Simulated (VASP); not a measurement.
A 63-atom supercell of InP (zinc blende) holds In vacancy in charge state -2. Its energy is computed twice, with the total moment held at 1 and at 3 μB, each time at fixed atomic positions from PBE, without relaxation under HSE06. These are HSE06 screened hybrid, VASP's PBE PAW potentials (set 64) (plane waves; VASP) values and carry that method's errors. Run with PREC = Normal, LREAL = Auto, ISYM = 0, NELECT = 255.0, EDIFF = 1E-5, 400 eV cut-off, 1×1×1 Γ-centred mesh, Gaussian smearing of 0.050 eV, potentials In P.

The cell is charged, with a uniform compensating background. The supercell is sampled at Γ alone, which is coarse: total energies, pressure and levels can be off, energies of defects by several tenths of an eV.

Task: Which spin state lies lower, and by how much?

Result: The state with 1 μB lies lower, by 0.64 eV. The 3 μB state isn't a high-spin state of the vacancy alone: one electron is raised into a conduction-band-like level spread over the whole cell.

The cell is a supercell with a defect, built from InP (zinc blende). The cell's shape and the atomic positions come from PBE.
